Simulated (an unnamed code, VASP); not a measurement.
# Cross-check of As2Se3 between VASP and the unnamed code, part 3 of 3

Wanted: the spread between two codes on one cell, functional and k mesh. Of the first pair: The structure shown is frame 50 of the unnamed code's trajectory.

VASP 6.6.1 and the unnamed code.

So far. Step 6 (VASP: single point, PBEsol, pair 2): The run ends at a pressure of -0.85 GPa, with forces up to 2.3 eV/Å.

**8. The unnamed code: dynamics, PBEsol**

One frame of this run of dynamics is then solved in both programs, so the motion causes no difference.

The structure compared here is frame 150 of the unnamed code's trajectory.

This is the run of step 2 again, met here at its other cell.

**9. VASP: single point, PBEsol, pair 3**

The same cell, functional, mesh and smearing now go to VASP, with its own data sets.

Contents of INCAR:

```
SYSTEM = As2Se3
PREC = Accurate
ENCUT = 400
EDIFF = 1E-06
NELM = 120
ISMEAR = -1
SIGMA = 0.1
LREAL = .FALSE.
ALGO = Normal
GGA = PS
NBANDS = 108
LORBIT = 11
LWAVE = .FALSE.
LCHARG = .FALSE.
ISIF = 2
LASPH = .TRUE.
GGA_COMPAT = .FALSE.
EFERMI = MIDGAP
```

Contents of POSCAR:

```
As2Se3
1.0
    9.4267787381      0.0000000000      0.0000000000
    0.0000000000      9.4267787381      0.0000000000
    0.0000000000      0.0000000000      9.4267787381
As Se
12 18
Direct
    0.4959722860      0.4527562510      0.3885575446
    0.3529332864      0.9031025588      0.6870971707
    0.6328791802      0.3527528430      0.7161124905
    0.1739446788      0.0111755036      0.8396524645
    0.8226047535      0.2154870774      0.2531458589
    0.1799644446      0.0978667290      0.4771913211
    0.9278500369      0.5398576907      0.9057801159
    0.8814877522      0.4546005713      0.5120627241
    0.1105347108      0.2767487254      0.7034043319
    0.4231911145      0.2179289508      0.9057228601
    0.6660044936      0.0086647055      0.0550159579
    0.5134974666      0.7045663407      0.5010493119
    0.2563779279      0.3786958514      0.9708511523
    0.9415133469      0.6966658688      0.5236072827
    0.4786302008      0.1460612409      0.5332502374
    0.3844238950      0.7543481392      0.8830817219
    0.9309551273      0.0085922524      0.1163823858
    0.2048531162      0.0659895898      0.1688415570
    0.9707133533      0.8376445676      0.7684971931
    0.6127557632      0.7689938633      0.1696595459
    0.0271276124      0.3833575711      0.1594066268
    0.6879067792      0.6022402941      0.8362852485
    0.8841271479      0.1163361346      0.5153389228
    0.2578100184      0.7220443154      0.5046613623
    0.4509251907      0.1487300210      0.2026038855
    0.1602273737      0.3904258392      0.4944410100
    0.8480402715      0.3068144570      0.9319770817
    0.4338809803      0.5023057326      0.6885008315
    0.3261897924      0.5045288674      0.2429464045
    0.8549513279      0.6917909268      0.2041034433
```

Contents of KPOINTS:

```
Automatic mesh
0
Gamma
1 1 1
0 0 0
```

The projector-augmented-wave data sets are As and Se (PBE family, release 64).

Started as:

```bash
$ mpirun -np 4 vasp_gam
```

Output:

```text
[... set-up lines as in an earlier step ...]
 entering main loop
       N       E                     dE             d eps       ncg     rms          rms(c)
DAV:   1     0.118341190341E+04    0.11834E+04   -0.64564E+04   216   0.111E+03
DAV:   2     0.233992511579E+02   -0.11600E+04   -0.11134E+04   296   0.218E+02
DAV:   3    -0.118465880384E+03   -0.14187E+03   -0.13801E+03   248   0.809E+01
DAV:   4    -0.124293858704E+03   -0.58280E+01   -0.57147E+01   288   0.165E+01
[...]
DAV:  16    -0.122809996762E+03   -0.14226E-05   -0.10468E-06   152   0.249E-03    0.223E-03
DAV:  17    -0.122809997970E+03   -0.12079E-05   -0.11015E-06   160   0.221E-03    0.706E-04
DAV:  18    -0.122809998154E+03   -0.18436E-06   -0.28285E-07   120   0.105E-03
   1 F= -.12281000E+03 E0= -.12262319E+03  d E =-.373618E+00
```

From OUTCAR (step 9):

```text
  Total      -17.3137977    -15.3088578    -17.5440199     -3.3148071     -3.4659135      2.9320410
  in kB      -33.1141019    -29.2794848    -33.5544212     -6.3398488     -6.6288525      5.6077763
  external PRESSURE =     -31.9826693 kB  Pullay stress =       0.0000000 kB

 POSITION                                       TOTAL-FORCE (eV/Angst)
 -----------------------------------------------------------------------------------
      4.67542      4.26803      3.66285         1.717815     -0.194920      1.394598
      3.32702      8.51335      6.47711         0.552474     -0.344570     -0.534433
      5.96601      3.32532      6.75063         0.433194     -0.065125      0.367159
      1.63974      0.10535      7.91522        -0.400750     -0.629062      0.235204
      7.75451      2.03135      2.38635         1.099347     -0.344839      0.298609
      1.69648      0.92257      4.49838        -0.188202      0.835794     -0.021384
      8.74664      5.08912      8.53859        -0.372103      1.263430     -0.061454
      8.30959      4.28542      4.82710         0.673582     -0.875920      0.472499
      1.04199      2.60885      6.63084        -1.021525     -0.676367      1.858985
      3.98933      2.05437      8.53805         0.731632     -1.056359     -0.133527
      6.27828      0.08168      0.51862         0.042991     -0.923243      0.294364
      4.84063      6.64179      4.72328         0.695357     -0.698130      0.284182
      2.41682      3.56988      9.15200        -0.349047      1.119650     -1.085507
      8.87544      6.56731      4.93593        -0.742710      1.118500     -0.628554
[...]
-----------------------------------------------------------------------------------
    total drift:                               -0.000142     -0.000466     -0.000425

  FREE ENERGIE OF THE ION-ELECTRON SYSTEM (eV)
  ---------------------------------------------------
  free  energy   TOTEN  =      -122.8099981542 eV

  energy  without entropy=     -122.4363800660  energy(sigma->0) =     -122.62318911

[... 2 parts as in an earlier step ...]

[... 1 further part left out ...]
[key lines of the parts left out:]
E-fermi :   2.5071
```

The run ends at a pressure of -3.20 GPa, with forces up to 2.2 eV/Å.

**10. Differences**

What differs besides the data sets and the points named for the pairs above, as far as they apply: the data sets hold 468 valence electrons in the unnamed code (on its default PAW (the set named soft_2) files) and 168 in VASP. Total energies have different zeros and are not compared.

Forces on 8 of the 30 atoms, those with the largest forces and the largest differences (eV/Å; atoms numbered as in POSCAR):

```
atom        unnamed x, y, z           VASP x, y, z
 As1   1.623, -0.150, 1.329   1.718, -0.195, 1.395
 As7  -0.434, 1.212, -0.064  -0.372, 1.263, -0.061
 As9  -1.005, -0.643, 1.792  -1.022, -0.676, 1.859
Se13  -0.299, 1.069, -1.107  -0.349, 1.120, -1.086
Se17   -2.019, 0.213, 0.188   -1.997, 0.196, 0.179
Se20   1.599, 0.191, -0.044   1.577, 0.182, -0.039
Se26  0.186, -0.335, -1.412  0.206, -0.299, -1.479
Se29  -1.146, 0.399, -1.378  -1.234, 0.429, -1.455
```

The forces differ by 33 meV/Å r.m.s., which is 4.4 % of the r.m.s. force of 0.750 eV/Å (both taken over all components).

**11. Outcome**

- r.m.s. force difference (single point, PBEsol, pair 1): 5.2 % of the r.m.s. force
- r.m.s. force difference (single point, PBEsol, pair 2): 4.8 % of the r.m.s. force
- r.m.s. force difference (single point, PBEsol, pair 3): 4.4 % of the r.m.s. force

The r.m.s. force difference is 5.2 % of the r.m.s. force (single point, PBEsol, pair 1), beyond the 3 % picked in this series as the mark of a large difference. The data sets hold unlike numbers of valence electrons (468 in the unnamed code and 168 in VASP), so part of the differences may come from the potentials. What causes the difference of the single point, PBEsol, pair 1 pair stays open here; the unnamed code's own log doubts the convergence of this run. What causes the difference of the single point, PBEsol, pair 2 pair stays open here; the unnamed code's own log doubts the convergence of this run. What causes the difference of the single point, PBEsol, pair 3 pair stays open here; the unnamed code's own log doubts the convergence of this run. 6 further pairs of this series are not shown here. Such differences can come from data sets, numerical settings and the points named under the comparisons, not from the functional's error against experiment.

[Lines on the potential files, build, host, timing and source positions are cut from VASP's logs without a mark.]

[Logs are printed without paths, hosts, clocks, repeated set-up lines and the standing remarks that a program may print on its own settings, such as how far it seeks lower states.]

[Hosts, paths, dates, database ids (printed as entryN), source tags and the programs' standing remarks are cut or masked in the printed files.]

[VASP runs that did not converge can be left out without a line of their own.]
